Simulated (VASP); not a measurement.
Computed with LDA (Ceperley-Alder, Perdew-Zunger), VASP's LDA PAW potentials (set 64) (plane waves; VASP 6.6.1).

VASP ran on this input.

POSCAR:
```
Fe2Ge
1
    4.0101373001     0.0000000000    -0.0000000000
   -2.0050686501     3.4728804007    -0.0000000000
   -0.0000000000     0.0000000000     4.8298651089
Fe Ge
4 2
Direct
  1.0000000000   1.0000000000   1.0000000000
  1.0000000000   1.0000000000   0.5000000000
  0.6666670000   0.3333330000   0.7500000000
  0.3333330000   0.6666670000   0.2500000000
  0.6666670000   0.3333330000   0.2500000000
  0.3333330000   0.6666670000   0.7500000000
```

INCAR:
```
ALGO  =  Normal
EDIFF  =  1E-6
EDIFFG  =  -0.02
ENCUT  =  400
IBRION  =  2
ISIF  =  3
ISMEAR  =  1
ISPIN  =  2
LASPH  =  .TRUE.
LCHARG  =  .FALSE.
LMAXMIX  =  4
LORBIT  =  10
LREAL  =  .FALSE.
LWAVE  =  .FALSE.
NELM  =  100
NSW  =  60
PREC  =  Accurate
SIGMA  =  0.1
SYSTEM  =  Fe2Ge
```

**KPOINTS**
```
Regular mesh
0
Gamma
 8 8 6
```

POTCAR, in this order: Fe Ge_d (LDA.64 set). Program: vasp_std. The INCAR's line for the spin-polarised start is left out here.

The run wrote:

### OSZICAR
```
       N       E                     dE             d eps       ncg     rms          rms(c)
DAV:   1     0.529755546466E+03    0.52976E+03   -0.21667E+04  7464   0.309E+03
DAV:   2     0.383939584652E+02   -0.49136E+03   -0.46831E+03  6400   0.682E+02
DAV:   3    -0.486197182526E+02   -0.87014E+02   -0.81748E+02  6560   0.213E+02
DAV:   4    -0.530488480259E+02   -0.44291E+01   -0.43835E+01  7936   0.582E+01
DAV:   5    -0.531506913807E+02   -0.10184E+00   -0.10182E+00  7424   0.946E+00    0.258E+01
DAV:   6    -0.646342850291E+02   -0.11484E+02   -0.10018E+02  8192   0.111E+02    0.554E+01
DAV:   7    -0.525680907640E+02    0.12066E+02   -0.71390E+01  7840   0.109E+02    0.255E+01
DAV:   8    -0.480812147648E+02    0.44869E+01   -0.17026E+01  8448   0.646E+01    0.775E+00
DAV:   9    -0.481590917268E+02   -0.77877E-01   -0.42437E+00  7992   0.217E+01    0.493E+00
DAV:  10    -0.480676696442E+02    0.91422E-01   -0.37044E-01  7424   0.878E+00    0.192E+00
DAV:  11    -0.480794200276E+02   -0.11750E-01   -0.51949E-02  7872   0.204E+00    0.133E+00
DAV:  12    -0.480974846167E+02   -0.18065E-01   -0.20786E-02  9088   0.164E+00    0.118E+00
DAV:  13    -0.481022620914E+02   -0.47775E-02   -0.10742E-02  8064   0.956E-01    0.868E-01
DAV:  14    -0.481061513446E+02   -0.38893E-02   -0.12325E-02  9592   0.109E+00    0.313E-01
DAV:  15    -0.481061601273E+02   -0.87827E-05   -0.17154E-03  8856   0.377E-01    0.203E-01
DAV:  16    -0.481062594466E+02   -0.99319E-04   -0.67407E-04  9536   0.298E-01    0.129E-01
DAV:  17    -0.481062272233E+02    0.32223E-04   -0.16732E-04  8128   0.134E-01    0.368E-02
DAV:  18    -0.481062206299E+02    0.65934E-05   -0.25377E-05  7416   0.503E-02    0.221E-02
DAV:  19    -0.481062235104E+02   -0.28806E-05   -0.10816E-05  6256   0.366E-02    0.124E-02
DAV:  20    -0.481062234252E+02    0.85236E-07   -0.94491E-07  3624   0.108E-02
   1 F= -.48106223E+02 E0= -.48107801E+02  d E =-.481062E+02  mag=     5.9713
       N       E                     dE             d eps       ncg     rms          rms(c)
DAV:   1    -0.481235925965E+02   -0.17369E-01   -0.32978E-01  6448   0.796E+00    0.105E+00
DAV:   2    -0.481108416623E+02    0.12751E-01   -0.61827E-02  6968   0.369E+00    0.700E-01
DAV:   3    -0.481164762580E+02   -0.56346E-02   -0.36160E-02  8152   0.312E+00    0.139E+00
DAV:   4    -0.481074000382E+02    0.90762E-02   -0.29015E-02  8416   0.273E+00    0.385E-01
DAV:   5    -0.481061479670E+02    0.12521E-02   -0.25450E-03  9296   0.724E-01    0.122E-01
DAV:   6    -0.481059282173E+02    0.21975E-03   -0.38536E-04  8008   0.215E-01    0.499E-02
DAV:   7    -0.481058992664E+02    0.28951E-04   -0.71063E-05  7752   0.115E-01    0.187E-02
DAV:   8    -0.481059005551E+02   -0.12887E-05   -0.87220E-06  6440   0.301E-02    0.103E-02
DAV:   9    -0.481059002630E+02    0.29212E-06   -0.93839E-07  3352   0.122E-02
   2 F= -.48105900E+02 E0= -.48107318E+02  d E =0.323162E-03  mag=     5.9303
       N       E                     dE             d eps       ncg     rms          rms(c)
DAV:   1    -0.481132453647E+02   -0.73448E-02   -0.12751E-01  6448   0.499E+00    0.649E-01
DAV:   2    -0.481083706742E+02    0.48747E-02   -0.23637E-02  6976   0.228E+00    0.430E-01
DAV:   3    -0.481103221696E+02   -0.19515E-02   -0.13339E-02  8120   0.188E+00    0.852E-01
DAV:   4    -0.481070653304E+02    0.32568E-02   -0.11646E-02  8472   0.164E+00    0.245E-01
DAV:   5    -0.481065590829E+02    0.50625E-03   -0.94157E-04  9240   0.450E-01    0.727E-02
DAV:   6    -0.481064757543E+02    0.83329E-04   -0.14769E-04  8064   0.129E-01    0.297E-02
DAV:   7    -0.481064649498E+02    0.10804E-04   -0.28547E-05  7296   0.733E-02    0.105E-02
DAV:   8    -0.481064652725E+02   -0.32265E-06   -0.31305E-06  5464   0.183E-02
   3 F= -.48106465E+02 E0= -.48107992E+02  d E =-.241847E-03  mag=     5.9570
```

File OUTCAR:
```
------------------------ aborting loop because EDIFF is reached ----------------------------------------
  FORCE on cell =-STRESS in cart. coord.  units (eV):
  Direction    XX          YY          ZZ          XY          YZ          ZX
  --------------------------------------------------------------------------------------
  Total        0.0931896      0.0931895      0.0190208     -0.0000000      0.0000000      0.0000000
  in kB        2.2245155      2.2245150      0.4540420     -0.0000000      0.0000000      0.0000000
  external PRESSURE =       1.6343575 kB  Pullay stress =       0.0000000 kB
  volume of cell :       67.12
      direct lattice vectors                 reciprocal lattice vectors
     4.007507927  0.000000000 -0.000000000     0.249531634  0.144067171  0.000000000
    -2.003753964  3.470603298  0.000000000    -0.000000000  0.288134343  0.000000000
     0.000000000  0.000000000  4.825730089     0.000000000 -0.000000000  0.207222530
 POSITION                                       TOTAL-FORCE (eV/Angst)
 -----------------------------------------------------------------------------------
     -0.00000      0.00000      0.00000        -0.000000     -0.000000      0.000000
      0.00000      0.00000      2.41287        -0.000000     -0.000000      0.000000
      2.00376      1.15687      3.61930        -0.000000      0.000000      0.000000
     -0.00000      2.31374      1.20643         0.000000     -0.000000      0.000000
      2.00376      1.15687      1.20643         0.000000     -0.000000      0.000000
     -0.00000      2.31374      3.61930        -0.000000      0.000000      0.000000
 -----------------------------------------------------------------------------------
    total drift:                               -0.000109      0.000063      0.000006
  FREE ENERGIE OF THE ION-ELECTRON SYSTEM (eV)
  ---------------------------------------------------
  free  energy   TOTEN  =       -48.1064652725 eV

  energy  without entropy=      -48.1110442078  energy(sigma->0) =      -48.10799158

 total charge

# of ion       s       p       d       tot
------------------------------------------
    1        0.427   0.548   6.370   7.345
    2        0.427   0.548   6.370   7.345
    3        0.448   0.559   6.623   7.630
    4        0.448   0.559   6.623   7.630
    5        1.107   1.404  10.152  12.663
    6        1.107   1.404  10.152  12.663
--------------------------------------------------
tot          3.962   5.024  46.290  55.276

 magnetization (x)

# of ion       s       p       d       tot
------------------------------------------
    1        0.000   0.010   2.004   2.014
    2        0.000   0.010   2.004   2.014
    3        0.003   0.001   0.969   0.973
    4        0.003   0.001   0.969   0.973
    5       -0.000  -0.053   0.010  -0.044
    6       -0.000  -0.053   0.010  -0.044
--------------------------------------------------
tot          0.006  -0.086   5.965   5.886

 reached required accuracy - stopping structural energy minimisation
```
(Selected blocks of OUTCAR.)

### CONTCAR
```
Fe2Ge
   1.00000000000000
     4.0075079270426750    0.0000000000000379   -0.0000000000000000
    -2.0037539635712718    3.4706032975716905    0.0000000000000000
     0.0000000000000000    0.0000000000000000    4.8257300885396228
  Fe              Ge
     4     2
Direct
     0.0000000000000000    0.0000000000000000    0.0000000000000000
     0.0000000000000000    0.0000000000000000    0.5000000000000000
     0.6666669999999968    0.3333330000000032    0.7500000000000000
     0.3333330000000032    0.6666669999999968    0.2500000000000000
     0.6666669999999968    0.3333330000000032    0.2500000000000000
     0.3333330000000032    0.6666669999999968    0.7500000000000000
```

The run has a spin-polarised start.

The structure comes from a computed database's Fe2Ge entry (P6_3/mmc); how it stands against other phases isn't given here. This run relaxes it. Symmetry was kept, so distortions that lower it aren't found. The start is the result of an earlier pass.
